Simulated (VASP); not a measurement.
# Ta3Ru (Fm-3m) in VASP: notebook

Ta3Ru is run at these levels: PBEsol; tasks: single point, relaxation of cell and atoms.

Program: VASP 6.6.1. These are calculated values, not measurements. Logs are shortened: lines on timing, memory, paths and dates and some standing lists are left out, and cuts for length are marked.

## Step 1: The cell of the first run

The structure is cubic, space group Fm-3m (No. 225). Conventional cell: a = 6.392 Å, b = 6.392 Å, c = 6.392 Å, α = 90.00°, β = 90.00°, γ = 90.00°. Within 3.6 Å of Ru (site symmetry m-3m) lie 14 Ta at 2.77 to 3.20 Å. Ta (site symmetry m-3m) has 8 Ta at 2.77 Å and 6 Ru at 3.20 Å within 3.6 Å. Within 3.6 Å of Ta (site symmetry -43m) lie 4 Ru at 2.77 Å and 10 Ta at 2.77 to 3.20 Å.

## Step 2: Single point, PBEsol

File INCAR:

```
SYSTEM = Ta3Ru
PREC = Accurate
ENCUT = 500
EDIFF = 1E-6
ISMEAR = -1
SIGMA = 0.1
LREAL = .False.
LASPH = .True.
NELM = 120
ALGO = Normal
ISIF = 2
LWAVE = .False.
LCHARG = .False.
GGA = PS
NBANDS = 32
GGA_COMPAT = .False.
```

File KPOINTS:

```
Automatic mesh
0
Gamma
  6 6 6
  0 0 0
```

File POSCAR:

```
Ta3Ru
1.0
    0.0000000000      3.1961586989      3.1961586989
    3.1961586989      0.0000000000      3.1961586989
    3.1961586989      3.1961586989      0.0000000000
Ru Ta
1 3
Direct
    0.0000000000      0.0000000000      0.0000000000
    0.5000000000      0.5000000000      0.5000000000
    0.2500000000      0.2500000000      0.2500000000
    0.7500000000      0.7500000000      0.7500000000
```

Potentials or basis: VASP PAW PBE potentials, release 64 (Ru_pv, Ta_pv).

The run is started by

```sh
cat potpaw_PBE.64/Ru_pv/POTCAR potpaw_PBE.64/Ta_pv/POTCAR > POTCAR
mpirun -np 1 vasp_std > vasp.out
```

OUTCAR:

```text
SYSTEM = Ta3Ru
   PREC = Accurate
   ENCUT = 500
   EDIFF = 1E-6
   ISMEAR = -1
   LREAL = .False.
   LASPH = .True.
   NELM = 120
   ISIF = 2
   GGA = PS

 ion  position               nearest neighbor table
   1  0.000  0.000  0.000-   3 2.77   4 2.77   4 2.77   4 2.77   4 2.77   3 2.77   3 2.77   3 2.77
                             2 3.20   2 3.20   2 3.20   2 3.20   2 3.20   2 3.20
   2  0.500  0.500  0.500-   3 2.77   4 2.77   3 2.77   3 2.77   3 2.77   4 2.77   4 2.77   4 2.77
                             1 3.20   1 3.20   1 3.20   1 3.20   1 3.20   1 3.20
   3  0.250  0.250  0.250-   1 2.77   2 2.77   1 2.77   1 2.77   1 2.77   2 2.77   2 2.77   2 2.77
                             4 3.20   4 3.20   4 3.20   4 3.20   4 3.20   4 3.20
   4  0.750  0.750  0.750-   1 2.77   2 2.77   2 2.77   2 2.77   2 2.77   1 2.77   1 2.77   1 2.77
                             3 3.20   3 3.20   3 3.20   3 3.20   3 3.20   3 3.20

  LATTYP: Found a face centered cubic cell.
 ALAT       =     6.3923173978

  Lattice vectors:

 A1 = (   0.0000000000,   3.1961586989,   3.1961586989)
 A2 = (   3.1961586989,   0.0000000000,   3.1961586989)
 A3 = (   3.1961586989,   3.1961586989,   0.0000000000)

Analysis of symmetry for initial positions (statically):
=====================================================================
 Subroutine PRICEL returns:
 Original cell was already a primitive cell.

 Routine SETGRP: Setting up the symmetry group for a
 face centered cubic supercell.

 Subroutine GETGRP returns: Found 48 space group operations
 (whereof 48 operations were pure point group operations)
 out of a pool of 48 trial point group operations.

The static configuration has the point symmetry O_h .

Analysis of symmetry for dynamics (positions and initial velocities):
=====================================================================
 Subroutine PRICEL returns:
 Original cell was already a primitive cell.

 Routine SETGRP: Setting up the symmetry group for a
 face centered cubic supercell.

 Subroutine GETGRP returns: Found 48 space group operations
 (whereof 48 operations were pure point group operations)
 out of a pool of 48 trial point group operations.

The dynamic configuration has the point symmetry O_h .

 Subroutine INISYM returns: Found 48 space group operations
 (whereof 48 operations are pure point group operations),
 and found     1 'primitive' translations

----------------------------------------------------------------------------------------

                                     Primitive cell
[... 86 lines left out ...]
   EDIFF  = 0.1E-05   stopping-criterion for ELM
   LREAL  =      F    real-space projection
   EDIFFG = 0.1E-04   stopping-criterion for IOM
   NSW    =      0    number of steps for IOM
   IBRION =     -1    ionic relax: 0-MD 1-quasi-New 2-CG
   NFREE  =      0    steps in history (QN), initial steepest desc. (CG)
   ISIF   =      2    stress and relaxation
   ISYM   =      2    0-nonsym 1-usesym 2-fastsym
   POTIM  = 0.5000    time-step for ionic-motion
   TEBEG  =    0.0;   TEEND  =   0.0 temperature during run
   PSTRESS=    0.0 pullay stress
   NELECT =      47.0000    total number of electrons
   NUPDOWN=      -1.0000    fix difference up-down
   EMIN   =  10.00;   EMAX   =-10.00  energy-range for DOS
   EFERMI =   0.00;   METHOD = LEGACY
   ISMEAR =    -1;   SIGMA  =   0.10  broadening in eV -4-tet -1-fermi 0-gaus
   EFERMI_NEDOS =   21; number of points for ismear=-14 and -15
   IALGO  =     38    algorithm
   IMIX   =      4    mixing-type and parameters
     AMIX     =   0.40;   BMIX     =  1.00
     AMIX_MAG =   1.60;   BMIX_MAG =  1.00
  volume/ion in A,a.u.               =      16.33       110.17
  Fermi-wavevector in a.u.,A,eV,Ry     =   1.467132  2.772477 29.286208  2.152476
  Thomas-Fermi vector in A             =   2.582786
   LORBIT       =      0    0 simple, 1 ext, 2 COOP (PROOUT), +10 PAW based schemes
   GGA     = PS    functional components
   LHFCALC =     F    Hartree Fock is set to
   AEXX    =    0.0000 exact exchange contribution
   IVDW    =     0    specifies the selected vdW correction
   LEPSILON=     F    determine dielectric tensor
   LRPA    =     F    only Hartree local field effects (RPA)
 non-spin polarized calculation
  energy-cutoff  :      500.00
  volume of cell :       65.30
 maximum number of plane-waves:      1676
 NGX is ok and might be reduce to    36
   NGX = 17   NGY = 17   NGZ = 17

 number of electron      46.9999999 magnetization

 Free energy of the ion-electron system (eV)
  ---------------------------------------------------
  ext. energy  EPLUGINS =         0.00000000
  ---------------------------------------------------
  free energy    TOTEN  =       -48.71691456 eV

  energy without entropy =      -48.64421448  energy(sigma->0) =      -48.68056452

 E-fermi :   7.3651     XC(G=0): -13.2331

 val. band max:        7.3301582661   @ k =   0.5000   0.3333   0.1667
 cond. band min:       7.4483217120   @ k =  -0.3333   0.5000   0.1667
 fundamental gap:      0.1181634459
 Fermi energy:         7.3650886812

 k-point     1 :       0.0000    0.0000    0.0000
  band No.  band energies     occupation
      1     -35.3999      2.00000
      2     -35.3999      2.00000
      3     -35.3999      2.00000
      4     -26.7713      2.00000
      5     -26.7713      2.00000
      6     -26.7713      2.00000
[... 549 lines left out ...]
     31      11.3290      0.00000
     32      11.9178      0.00000

------------------------ aborting loop because EDIFF is reached ----------------------------------------

  FORCE on cell =-STRESS in cart. coord.  units (eV):
  Direction    XX          YY          ZZ          XY          YZ          ZX
  --------------------------------------------------------------------------------------
  -------------------------------------------------------------------------------------
  Total        0.0803442      0.0803442      0.0803442     -0.0000000      0.0000000      0.0000000
  in kB        1.9712889      1.9712889      1.9712889     -0.0000000      0.0000000      0.0000000
  external PRESSURE =       1.9712889 kB  Pullay stress =       0.0000000 kB

 VOLUME and BASIS-vectors are now :
 -----------------------------------------------------------------------------
  energy-cutoff  :      500.00
  volume of cell :       65.30
      direct lattice vectors                 reciprocal lattice vectors
     0.000000000  3.196158699  3.196158699    -0.156437789  0.156437789  0.156437789
     3.196158699  0.000000000  3.196158699     0.156437789 -0.156437789  0.156437789
     3.196158699  3.196158699  0.000000000     0.156437789  0.156437789 -0.156437789

 POSITION                                       TOTAL-FORCE (eV/Angst)
 -----------------------------------------------------------------------------------
      0.00000      0.00000      0.00000        -0.000000      0.000000      0.000000
      3.19616      3.19616      3.19616        -0.000000      0.000000      0.000000
      1.59808      1.59808      1.59808        -0.000000     -0.000000     -0.000000
      4.79424      4.79424      4.79424         0.000000      0.000000      0.000000
 -----------------------------------------------------------------------------------
    total drift:                                0.000000      0.000000      0.000000

  FREE ENERGIE OF THE ION-ELECTRON SYSTEM (eV)
  ---------------------------------------------------
  free  energy   TOTEN  =       -48.7169145594 eV

  energy  without entropy=      -48.6442144806  energy(sigma->0) =      -48.68056452
```

OSZICAR:

```text
N       E                     dE             d eps       ncg     rms          rms(c)
DAV:   1     0.475746470050E+03    0.47575E+03   -0.25094E+04  1024   0.149E+03
DAV:   2    -0.328895800372E+02   -0.50864E+03   -0.48978E+03  1144   0.468E+02
DAV:   3    -0.509831986855E+02   -0.18094E+02   -0.17357E+02  1296   0.845E+01
DAV:   4    -0.512964628338E+02   -0.31326E+00   -0.31264E+00  1168   0.106E+01
DAV:   5    -0.513040753711E+02   -0.76125E-02   -0.76104E-02  1320   0.146E+00    0.300E+01
DAV:   6    -0.502999686447E+02    0.10041E+01   -0.93802E+00  1128   0.241E+01    0.145E+01
DAV:   7    -0.493644917830E+02    0.93548E+00   -0.69624E+00  1200   0.192E+01    0.114E+01
DAV:   8    -0.487228273701E+02    0.64166E+00   -0.16611E+00  1072   0.948E+00    0.166E+00
DAV:   9    -0.487193472412E+02    0.34801E-02   -0.57042E-02  1312   0.181E+00    0.936E-01
DAV:  10    -0.487169183370E+02    0.24289E-02   -0.57214E-03  1248   0.696E-01    0.194E-01
DAV:  11    -0.487169244907E+02   -0.61537E-05   -0.34734E-04  1304   0.152E-01    0.380E-02
DAV:  12    -0.487169166661E+02    0.78245E-05   -0.40345E-05  1232   0.493E-02    0.173E-02
DAV:  13    -0.487169143689E+02    0.22972E-05   -0.31038E-06  1112   0.158E-02    0.152E-03
DAV:  14    -0.487169145594E+02   -0.19047E-06   -0.23155E-07   704   0.326E-03
   1 F= -.48716915E+02 E0= -.48680565E+02  d E =-.727001E-01
```

Run time: 73 s. Hardware: 1 thread of Intel Xeon Platinum 8175M at 2.50GHz (Skylake/Cascade Lake), shared host; peak memory 0.21 GiB.

What came out:

| Quantity | Value |
| --- | --- |
| Free energy | -48.7169 eV |
| Pressure | 0.2 GPa |
| Band gap on the k mesh | zero (an odd number of electrons rules out a gap without spin polarisation) |

Caveat: the PAW data sets were made with another functional, which shifts forces and pressure a little; spin-orbit coupling is left out, which moves the levels of the heavy elements.

[end of part 1 of 2]
